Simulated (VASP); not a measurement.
# YbAl3: structure and properties in VASP, part 5 of 11

Wanted: the relaxed cell of YbAl3 and its properties. The start is a computed cell from the Materials Project.

VASP 6.6.1, plane waves and PAW; the level of theory is named at each step.

Still holding for the runs below: The k-mesh is coarse for a metal. DFT+U on an f shell has many metastable occupations, and no search among them was made.

So far. Step 5 (Magnetic order: antiferromagnetic, q = (1/2, 1/2, 0)): The energy lies -5.9 meV an atom from the first pattern, a difference of sampling, since both runs hold the same state. The moments fall under 0.1 μB, and the mesh shows no gap. Step 6 (The orders side by side): All patterns lost their moments. Runs that ended non-magnetic differ by up to 6.4 meV an atom among themselves, which is the error from the unlike meshes of the cells. The session goes on with moments started at or near zero.

## Step 7: Relaxing cell and atoms (PBEsol + U)

This step: PBEsol, DFT+U (Yb f 5 eV), zero-moment start; plane waves and PAW (Yb, Al) (VASP 6.6.1).

System of this step: YbAl3. Symmetry: Pm-3m, No. 221, cubic system. Conventional cell: a = 4.292 Å, b = 4.292 Å, c = 4.292 Å, α = 90.00°, β = 90.00°, γ = 90.00°. Nearest to Yb lie 12 Al at 3.03 Å. Al has 4 Yb at 3.03 Å and 8 Al at 3.03 Å nearest. Farther neighbours are not listed.

Properties are meant for the cell that this level of theory prefers, so cell and atoms are relaxed first (ISIF = 3) until forces and stress are small; EDIFFG sets the threshold.

INCAR

```
SYSTEM = YbAl3
PREC = Accurate
ENCUT = 450
EDIFF = 1E-06
NELM = 150
ISMEAR = 1
SIGMA = 0.2
LREAL = .FALSE.
ALGO = Normal
GGA = PS
NBANDS = 24
ISPIN = 2
MAGMOM = 0 -0 -0 -0
LDAU = .TRUE.
LDAUTYPE = 2
LDAUL = 3 -1
LDAUU = 5 0
LDAUJ = 0 0
LDAUPRINT = 1
LASPH = .TRUE.
LMAXMIX = 6
AMIX = 0.2
BMIX = 1E-04
AMIX_MAG = 0.8
BMIX_MAG = 1E-04
LORBIT = 11
LWAVE = .FALSE.
LCHARG = .FALSE.
KPAR = 8
IBRION = 2
NSW = 60
ISIF = 3
EDIFFG = -0.01
```

POSCAR

```
YbAl3
1.0
    4.2921000000      0.0000000000      0.0000000000
    0.0000000000      4.2921000000      0.0000000000
    0.0000000000      0.0000000000      4.2921000000
Yb Al
1 3
Direct
    0.0000000000      0.0000000000      0.0000000000
    0.0000000000      0.5000000000      0.5000000000
    0.5000000000      0.5000000000      0.0000000000
    0.5000000000      0.0000000000      0.5000000000
```

KPOINTS

```
Automatic mesh
0
Gamma
5 5 5
0 0 0
```

The projector-augmented-wave data sets are Yb and Al (PBE family, release 64).

Started as:

```console
mpirun -np 8 vasp_std
```

Log:

```text
[banner, memory and clock lines left out]
running    8 mpi-ranks, on    1 nodes
 distrk:  each k-point on    1 cores,    8 groups
 distr:  one band on    1 cores,    1 groups

 POSCAR found type information on POSCAR YbAl
 POSCAR found :  2 types and       4 ions
 [... a notice as in an earlier step ...]

 [... a notice as in an earlier step ...]

 LDA part: xc-table for (Slater+PW92), standard interpolation
 POSCAR, INCAR and KPOINTS ok, starting setup
 FFT: planning ... GRIDC
 FFT: planning ... GRID_SOFT
 FFT: planning ... GRID
 WAVECAR not read
 entering main loop
       N       E                     dE             d eps       ncg     rms          rms(c)
DAV:   1     0.152470528679E+03    0.15247E+03   -0.10272E+04  1432   0.710E+03
DAV:   2     0.576041898268E+01   -0.14671E+03   -0.13879E+03  1344   0.752E+02
DAV:   3    -0.137448717872E+02   -0.19505E+02   -0.19178E+02  1432   0.113E+02
DAV:   4    -0.164070640327E+02   -0.26622E+01   -0.26552E+01  1728   0.351E+01
DAV:   5    -0.169579550950E+02   -0.55089E+00   -0.55050E+00  1616   0.129E+01    0.318E+01
DAV:   6    -0.166711061814E+02    0.28685E+00   -0.16338E+00  1512   0.720E+01    0.250E+01
DAV:   7    -0.166786639519E+02   -0.75578E-02   -0.11083E+00  1352   0.635E+01    0.182E+01
DAV:   8    -0.165618811646E+02    0.11678E+00   -0.43071E-01  1736   0.330E+01    0.377E+00
DAV:   9    -0.165505225614E+02    0.11359E-01   -0.10206E-01  1576   0.491E+00    0.141E+00
DAV:  10    -0.165461740389E+02    0.43485E-02   -0.24036E-02  1592   0.193E+00    0.544E-01
DAV:  11    -0.165463911029E+02   -0.21706E-03   -0.20732E-03  1664   0.153E+00    0.492E-01
DAV:  12    -0.165463816342E+02    0.94688E-05   -0.88526E-04  1624   0.181E+00    0.319E-01
DAV:  13    -0.165463654531E+02    0.16181E-04   -0.64577E-04  1512   0.164E+00    0.125E-01
DAV:  14    -0.165463462116E+02    0.19241E-04   -0.12709E-04  1664   0.643E-01    0.663E-02
DAV:  15    -0.165463484731E+02   -0.22615E-05   -0.38313E-05  1800   0.543E-02    0.544E-02
DAV:  16    -0.165463489576E+02   -0.48448E-06   -0.61235E-07   952   0.347E-02
   1 F= -.16546349E+02 E0= -.16546062E+02  d E =-.165463E+02  mag=     0.0000
 curvature:   0.00 expect dE= 0.000E+00 dE for cont linesearch  0.000E+00
 trial: gam= 0.00000 g(F)=  0.000E+00 g(S)=  0.150E+00 ort = 0.000E+00 (trialstep = 0.100E+01)
 search vector abs. value=  0.150E+00
 bond charge predicted
       N       E                     dE             d eps       ncg     rms          rms(c)
DAV:   1    -0.475382050637E+02   -0.30992E+02   -0.64073E+01  1472   0.355E+02    0.197E+02
DAV:   2    -0.134140852923E+03   -0.86603E+02   -0.10010E+03  1192   0.256E+03    0.226E+03
DAV:   3    -0.165901155266E+03   -0.31760E+02   -0.18947E+02  1320   0.866E+01    0.308E+03
DAV:   4    -0.136286982539E+03    0.29614E+02   -0.18801E+01  1320   0.354E+01    0.258E+03
DAV:   5    -0.554593729735E+02    0.80828E+02   -0.86934E+01  1360   0.584E+01    0.534E+02
DAV:   6    -0.368312289889E+02    0.18628E+02   -0.16872E+01  1368   0.392E+01    0.448E+02
DAV:   7    -0.299751225732E+02    0.68561E+01   -0.10354E+01  1880   0.292E+01    0.426E+01
DAV:   8    -0.234585783411E+02    0.65165E+01   -0.49519E+00  1256   0.311E+01    0.300E+01
DAV:   9    -0.187523313574E+02    0.47062E+01   -0.75799E+00  1504   0.494E+01    0.498E+01
DAV:  10    -0.178290996729E+02    0.92323E+00   -0.15724E+00  1848   0.408E+01    0.666E+01
DAV:  11    -0.179620372549E+02   -0.13294E+00   -0.23318E-01  1696   0.763E+00    0.694E+01
DAV:  12    -0.179040734275E+02    0.57964E-01   -0.18982E-02  1736   0.250E+00    0.655E+01
DAV:  13    -0.167107274654E+02    0.11933E+01   -0.22918E+00  1280   0.914E+01    0.302E+01
DAV:  14    -0.166267945788E+02    0.83933E-01   -0.71589E-01  1768   0.367E+01    0.244E+01
DAV:  15    -0.166099368887E+02    0.16858E-01   -0.21193E-01  1672   0.263E+01    0.283E+01
DAV:  16    -0.166019963495E+02    0.79405E-02   -0.10060E-01  1416   0.242E+01    0.193E+01
DAV:  17    -0.166015660957E+02    0.43025E-03   -0.39950E-02  1696   0.113E+01    0.216E+01
DAV:  18    -0.166055987367E+02   -0.40326E-02   -0.17942E-02  1728   0.157E+00    0.218E+01
DAV:  19    -0.166073502448E+02   -0.17515E-02   -0.19683E-03  1560   0.467E-01    0.230E+01
DAV:  20    -0.166066852262E+02    0.66502E-03   -0.38661E-03  1504   0.373E+00    0.227E+01
DAV:  21    -0.166059232082E+02    0.76202E-03   -0.78892E-04  1680   0.665E-01    0.204E+01
DAV:  22    -0.166054115972E+02    0.51161E-03   -0.70566E-04  1744   0.963E-01    0.179E+01
DAV:  23    -0.166050818823E+02    0.32971E-03   -0.84305E-04  1632   0.359E-01    0.151E+01
DAV:  24    -0.166051179878E+02   -0.36106E-04   -0.23492E-04  1584   0.101E+00    0.138E+01
DAV:  25    -0.166049036206E+02    0.21437E-03   -0.15487E-04  1432   0.897E-01    0.992E+00
DAV:  26    -0.166049696349E+02   -0.66014E-04   -0.23192E-05  1752   0.143E-01    0.776E+00
DAV:  27    -0.166048931681E+02    0.76467E-04   -0.10588E-04  1568   0.221E-01    0.514E+00
DAV:  28    -0.166047817805E+02    0.11139E-03   -0.19362E-04  1560   0.645E-01    0.243E+00
DAV:  29    -0.166047147168E+02    0.67064E-04   -0.17781E-04  1720   0.397E-01    0.733E-01
DAV:  30    -0.166047074676E+02    0.72492E-05   -0.69417E-05  1392   0.446E-01    0.487E-01
DAV:  31    -0.166046830736E+02    0.24394E-04   -0.72394E-05  1520   0.105E-01    0.873E-01
DAV:  32    -0.166046990279E+02   -0.15954E-04   -0.37703E-05  1488   0.281E-01    0.109E+00
DAV:  33    -0.166046509710E+02    0.48057E-04   -0.83783E-05  1544   0.529E-01    0.578E-01
DAV:  34    -0.166046572453E+02   -0.62743E-05   -0.34232E-05  1416   0.333E-02    0.336E-01
DAV:  35    -0.166046550344E+02    0.22109E-05   -0.13984E-06   904   0.499E-02    0.298E-01
DAV:  36    -0.166046532683E+02    0.17661E-05   -0.10715E-05  1448   0.202E-01    0.888E-02
DAV:  37    -0.166046520208E+02    0.12475E-05   -0.41847E-06  1232   0.602E-02    0.567E-02
DAV:  38    -0.166046523035E+02   -0.28265E-06   -0.85178E-07   696   0.381E-02
   2 F= -.16604652E+02 E0= -.16605582E+02  d E =-.583033E-01  mag=     0.0000
[...]
3 F= -.16607056E+02 E0= -.16607732E+02  d E =-.607068E-01  mag=     0.0000
[...]
4 F= -.16607019E+02 E0= -.16607791E+02  d E =-.606700E-01  mag=    -0.0000
 curvature:  -0.22 expect dE=-0.599E-03 dE for cont linesearch -0.599E-03
 ZBRENT: interpolating
 opt :   0.8434  next Energy=   -16.607349 (dE=-0.610E-01)
 bond charge predicted
       N       E                     dE             d eps       ncg     rms          rms(c)
DAV:   1    -0.166188441534E+02   -0.11825E-01   -0.50586E-02  1448   0.118E+01    0.173E+00
DAV:   2    -0.166140392370E+02    0.48049E-02   -0.86827E-02  1344   0.221E+01    0.934E-01
DAV:   3    -0.166082441533E+02    0.57951E-02   -0.23847E-02  1264   0.113E+01    0.452E-01
DAV:   4    -0.166071923090E+02    0.10518E-02   -0.24023E-03  1720   0.235E+00    0.169E-01
DAV:   5    -0.166071788764E+02    0.13433E-04   -0.45389E-04  1584   0.215E-01    0.120E-01
DAV:   6    -0.166071210982E+02    0.57778E-04   -0.30368E-04  1768   0.928E-02    0.116E-01
DAV:   7    -0.166071335611E+02   -0.12463E-04   -0.47516E-05  1616   0.668E-02    0.849E-02
DAV:   8    -0.166071526439E+02   -0.19083E-04   -0.10032E-04  1744   0.886E-02    0.530E-02
DAV:   9    -0.166071585979E+02   -0.59540E-05   -0.14601E-05  1496   0.447E-02    0.249E-02
DAV:  10    -0.166071589871E+02   -0.38922E-06   -0.19582E-06  1000   0.990E-03
   5 F= -.16607159E+02 E0= -.16607888E+02  d E =-.608100E-01  mag=     0.0000
 curvature:  -0.12 expect dE=-0.228E-06 dE for cont linesearch -0.228E-06
 trial: gam=-0.00351 g(F)=  0.277E-65 g(S)=  0.186E-05 ort = 0.528E-03 (trialstep = 0.969E+00)
 search vector abs. value=  0.123E-09
 reached required accuracy - stopping structural energy minimisation
```

Wall time 78 s (8 MPI ranks of Intel Xeon 6975P-C (Granite Rapids), shared host); peak memory 1.9 GiB; 10 min of CPU time.

From OUTCAR (step 7):

```text
   k-points           NKPTS =     10   k-points in BZ     NKDIM =     10   number of bands    NBANDS=     24

   NELECT =      33.0000    total number of electrons

atom =   1  type =  1  l = 3

 onsite density matrix

spin component  1

  0.9770  0.0000  0.0034 -0.0000  0.0000 -0.0000 -0.0000
  0.0000  0.9684 -0.0000  0.0000 -0.0000  0.0000 -0.0000
  0.0034 -0.0000  0.9752  0.0000  0.0000 -0.0000 -0.0000
 -0.0000  0.0000  0.0000  0.9796  0.0000 -0.0000  0.0000
  0.0000 -0.0000  0.0000  0.0000  0.9752 -0.0000 -0.0034
 -0.0000  0.0000 -0.0000 -0.0000 -0.0000  0.9725 -0.0000
 -0.0000 -0.0000 -0.0000  0.0000 -0.0034 -0.0000  0.9770

spin component  2

 occupancies and eigenvectors

  o =  0.9684  v = -0.0000  1.0000  0.0000  0.0000  0.0000  0.0000  0.0000  0.0000  0.0000  0.0000  0.0000  0.0000  0.0000  0.0000      0.0000  0.0000  0.0000  0.0000  0.0000  0.0000  0.0000  0.0000  0.0000  0.0000  0.0000  0.0000  0.0000  0.0000
  o =  0.9684  v =  0.0000  0.0000  0.0000  0.0000  0.0000  0.0000  0.0000 -0.0000  1.0000  0.0000  0.0000  0.0000  0.0000  0.0000      0.0000  0.0000  0.0000  0.0000  0.0000  0.0000  0.0000  0.0000  0.0000  0.0000  0.0000  0.0000  0.0000  0.0000
  o =  0.9725  v =  0.0008 -0.0000 -0.0010 -0.0000  0.1475  0.9824  0.1142  0.0000  0.0000  0.0000  0.0000  0.0000  0.0000  0.0000      0.0000  0.0000  0.0000  0.0000  0.0000  0.0000  0.0000  0.0000  0.0000  0.0000  0.0000  0.0000  0.0000  0.0000
  o =  0.9725  v =  0.0027 -0.0000 -0.0034 -0.0000  0.7767 -0.1865  0.6016  0.0000  0.0000  0.0000  0.0000  0.0000  0.0000  0.0000      0.0000  0.0000  0.0000  0.0000  0.0000  0.0000  0.0000  0.0000  0.0000  0.0000  0.0000  0.0000  0.0000  0.0000
  o =  0.9725  v =  0.6124  0.0000 -0.7906  0.0000 -0.0035 -0.0004 -0.0027  0.0000  0.0000  0.0000  0.0000  0.0000  0.0000  0.0000      0.0000  0.0000  0.0000  0.0000  0.0000  0.0000  0.0000  0.0000  0.0000  0.0000  0.0000  0.0000  0.0000  0.0000
  o =  0.9725  v =  0.0000  0.0000  0.0000  0.0000  0.0000  0.0000  0.0000  0.0008 -0.0000 -0.0010 -0.0000  0.2029  0.9665  0.1572      0.0000  0.0000  0.0000  0.0000  0.0000  0.0000  0.0000  0.0000  0.0000  0.0000  0.0000  0.0000  0.0000  0.0000
  o =  0.9725  v =  0.0000  0.0000  0.0000  0.0000  0.0000  0.0000  0.0000  0.0021 -0.0000 -0.0027 -0.0000  0.7641 -0.2567  0.5918      0.0000  0.0000  0.0000  0.0000  0.0000  0.0000  0.0000  0.0000  0.0000  0.0000  0.0000  0.0000  0.0000  0.0000
  o =  0.9725  v =  0.0000  0.0000  0.0000  0.0000  0.0000  0.0000  0.0000  0.6124  0.0000 -0.7906 -0.0000 -0.0029 -0.0003 -0.0022      0.0000  0.0000  0.0000  0.0000  0.0000  0.0000  0.0000  0.0000  0.0000  0.0000  0.0000  0.0000  0.0000  0.0000
  o =  0.9796  v =  0.0116  0.0000  0.0090 -0.9937 -0.0679 -0.0000  0.0877  0.0000  0.0000  0.0000  0.0000  0.0000  0.0000  0.0000      0.0000  0.0000  0.0000  0.0000  0.0000  0.0000  0.0000  0.0000  0.0000  0.0000  0.0000  0.0000  0.0000  0.0000
  o =  0.9796  v =  0.7895 -0.0000  0.6116  0.0092  0.0309 -0.0000 -0.0399  0.0000  0.0000  0.0000  0.0000  0.0000  0.0000  0.0000      0.0000  0.0000  0.0000  0.0000  0.0000  0.0000  0.0000  0.0000  0.0000  0.0000  0.0000  0.0000  0.0000  0.0000
  o =  0.9796  v =  0.0389  0.0000  0.0301  0.1115 -0.6078  0.0000  0.7847  0.0000  0.0000  0.0000  0.0000  0.0000  0.0000  0.0000      0.0000  0.0000  0.0000  0.0000  0.0000  0.0000  0.0000  0.0000  0.0000  0.0000  0.0000  0.0000  0.0000  0.0000
  o =  0.9796  v =  0.0000  0.0000  0.0000  0.0000  0.0000  0.0000  0.0000 -0.0177  0.0000 -0.0137 -0.9997  0.0080 -0.0000 -0.0103      0.0000  0.0000  0.0000  0.0000  0.0000  0.0000  0.0000  0.0000  0.0000  0.0000  0.0000  0.0000  0.0000  0.0000
  o =  0.9796  v =  0.0000  0.0000  0.0000  0.0000  0.0000  0.0000  0.0000 -0.0169 -0.0000 -0.0131  0.0135  0.6122 -0.0000 -0.7903      0.0000  0.0000  0.0000  0.0000  0.0000  0.0000  0.0000  0.0000  0.0000  0.0000  0.0000  0.0000  0.0000  0.0000
  o =  0.9796  v =  0.0000  0.0000  0.0000  0.0000  0.0000  0.0000  0.0000  0.7902 -0.0000  0.6121 -0.0222  0.0133 -0.0000 -0.0171      0.0000  0.0000  0.0000  0.0000  0.0000  0.0000  0.0000  0.0000  0.0000  0.0000  0.0000  0.0000  0.0000  0.0000

 E-fermi :   5.6162

 spin component 1
 k-point     1 :       0.0000    0.0000    0.0000
  band No.  band energies     occupation
    ...
     13       4.5819      1.00000
     14       4.6685      1.00000
     15       5.0493      1.00023
     16       5.0493      1.00023
     17       5.0493      1.00023
     18       7.3613     -0.00000
     19       8.6548     -0.00000
     20       8.6548     -0.00000
     21       8.6548     -0.00000
     22      10.7816      0.00000
    ...

 k-point     2 :       0.2000    0.0000    0.0000
  band No.  band energies     occupation
    ...
     12       4.5868      1.00000
     13       4.5901      1.00000
     14       4.6616      1.00000
     15       4.9616      1.00002
     16       4.9616      1.00002
     17       5.6481      0.36695
     18       7.9644     -0.00000
     19       7.9644     -0.00000
     20       8.8043     -0.00000
     21       8.8332     -0.00000
    ...

  Total       -0.0071682     -0.0071682     -0.0071682     -0.0000000     -0.0000000     -0.0000000
  in kB       -0.1546642     -0.1546642     -0.1546642     -0.0000000     -0.0000000     -0.0000000
  external PRESSURE =      -0.1546642 kB  Pullay stress =       0.0000000 kB

 POSITION                                       TOTAL-FORCE (eV/Angst)
 -----------------------------------------------------------------------------------
      0.00000      0.00000      0.00000        -0.000000     -0.000000      0.000000
      0.00000      2.10159      2.10159         0.000000      0.000000      0.000000
      2.10159      2.10159     -0.00000         0.000000      0.000000      0.000000
      2.10159      0.00000      2.10159         0.000000      0.000000      0.000000
 -----------------------------------------------------------------------------------
    total drift:                               -0.000000      0.000000     -0.000000

  FREE ENERGIE OF THE ION-ELECTRON SYSTEM (eV)
  ---------------------------------------------------
  free  energy   TOTEN  =       -16.6071589871 eV

  energy  without entropy=      -16.6093448384  energy(sigma->0) =      -16.60788760

 reached required accuracy - stopping structural energy minimisation

 magnetization (x)
# of ion       s       p       d       f       tot
--------------------------------------------------
    1       -0.000   0.000   0.000  -0.000   0.000
    2        0.000   0.000   0.000   0.000   0.000
    3        0.000   0.000   0.000   0.000   0.000
    4        0.000   0.000   0.000   0.000   0.000
--------------------------------------------------
tot         -0.000   0.000   0.000  -0.000   0.000

[... 6 parts as in an earlier step ...]

[... 15 further parts left out ...]
```

This run allows spin, but its moments start at zero, where symmetry between the spins tends to hold them. Its electron count is odd, so without a moment it is a metal by construction. The run keeps the 48 symmetry operations of its start, so it cannot find a distortion of lower symmetry.

Relaxation path:

```
step  energy less that of the first step (eV)  largest force (eV/Å)  pressure (GPa)  volume (Å³)
   1                                   0.0000                0.0000           -4.13        79.07
   2                                  -0.0583                0.0000            1.24        73.38
   3                                  -0.0607                0.0000           -0.72        74.48
   4                                  -0.0607                0.0000            0.59        74.07
   5                                  -0.0608                0.0000           -0.02        74.26
```

```
conventional cell, symmetrised  before  after  change
                         a (Å)   4.292  4.203  -2.1 %
                         b (Å)   4.292  4.203  -2.1 %
                         c (Å)   4.292  4.203  -2.1 %
              volume (Å³/atom)   19.77  18.56  -6.1 %
```

The relaxed structure:

```xyz
4
Lattice="4.2032 0.0000 0.0000 0.0000 4.2032 0.0000 0.0000 0.0000 4.2032" Properties=species:S:1:pos:R:3 pbc="T T T"
Yb    0.0000    0.0000    0.0000
Al    0.0000    2.1016    2.1016
Al    2.1016    2.1016    0.0000
Al    2.1016    0.0000    2.1016
```

Numbers from this step:

```
electrons                       : 33
bands                           : 24
irreducible k-points            : 10
symmetry operations             : 48
free energy (TOTEN)             : -16.61 eV
energy at zero smearing         : -16.61 eV
Fermi energy                    : 5.616 eV
pressure                        : -0.01547 GPa
SCF cycles over all ionic steps : 90
```

It ends with forces that vanish by symmetry and a pressure of -0.02 GPa.

(Part 5 of 11 ends here.)

[Lines on the potential files, build, host, timing and source positions are cut from VASP's logs without a mark.]

[Logs are printed without paths, hosts, clocks, repeated set-up lines and the standing remarks that a program may print on its own settings, such as how far it seeks lower states.]

[Hosts, paths, dates, database ids (printed as entryN), source tags and the programs' standing remarks are cut or masked in the printed files.]

[A measured line is paired with the nearest computed mode of its activity, which favours agreement.]

[In band tables of VASP the shares of atoms and orbitals are scaled to a sum of 1 inside the atoms' spheres.]
